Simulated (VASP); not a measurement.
Calculation: LDA (Ceperley-Alder, Perdew-Zunger), VASP's LDA PAW potentials (set 64) (plane waves; VASP).

VASP ran on this input.

INCAR:
```
SYSTEM = FeSi
PREC = Accurate
ENCUT = 400
EDIFF = 1E-6
NELM = 100
ALGO = Normal
LREAL = .FALSE.
LASPH = .TRUE.
ISMEAR = 0
SIGMA = 0.05
LMAXMIX = 4
LWAVE = .FALSE.
LCHARG = .FALSE.
IBRION = 2
ISIF = 3
NSW = 60
EDIFFG = -0.02
```

**KPOINTS**
```
kpoints
0
Gamma
  5 5 5
```

File POSCAR:
```
FeSi
1.0
  4.3714161188   0.0000000000   0.0000000000
  0.0000000000   4.3714161188   0.0000000000
  0.0000000000   0.0000000000   4.3714161188
Fe Si
4 4
Direct
  0.8629571367   0.6370428633   0.3629571367
  0.3629571367   0.8629571367   0.6370428633
  0.1370428633   0.1370428633   0.1370428633
  0.6370428633   0.3629571367   0.8629571367
  0.1588464985   0.3411535015   0.6588464985
  0.6588464985   0.1588464985   0.3411535015
  0.8411535015   0.8411535015   0.8411535015
  0.3411535015   0.6588464985   0.1588464985
```

POTCAR, in this order: Fe Si (LDA.64 set). Program: vasp_std.

Q: What does the run give for the energy per atom (σ→0)?

A: 
```yaml
energy per atom (σ→0): -8.319 eV/atom
```

OSZICAR:
```
...
   1 F= -.66555542E+02 E0= -.66555056E+02  d E =-.665555E+02
       N       E                     dE             d eps       ncg     rms          rms(c)
DAV:   1    -0.665557256009E+02   -0.18289E-03   -0.23168E-02   663   0.956E-01    0.586E-02
DAV:   2    -0.665557742366E+02   -0.48636E-04   -0.11085E-03  1012   0.351E-01    0.439E-02
DAV:   3    -0.665557480965E+02    0.26140E-04   -0.23942E-04  1002   0.199E-01    0.239E-02
DAV:   4    -0.665557420200E+02    0.60765E-05   -0.33619E-05  1007   0.682E-02    0.660E-03
DAV:   5    -0.665557416175E+02    0.40247E-06   -0.15654E-06   464   0.201E-02
   2 F= -.66555742E+02 E0= -.66555268E+02  d E =-.199483E-03
```

The compound is FeSi in the B20 structure. This run relaxes it. Symmetry was kept, so distortions that lower it aren't found. The start is the result of an earlier pass. The run is not spin-polarised, so no magnetic state was tried.
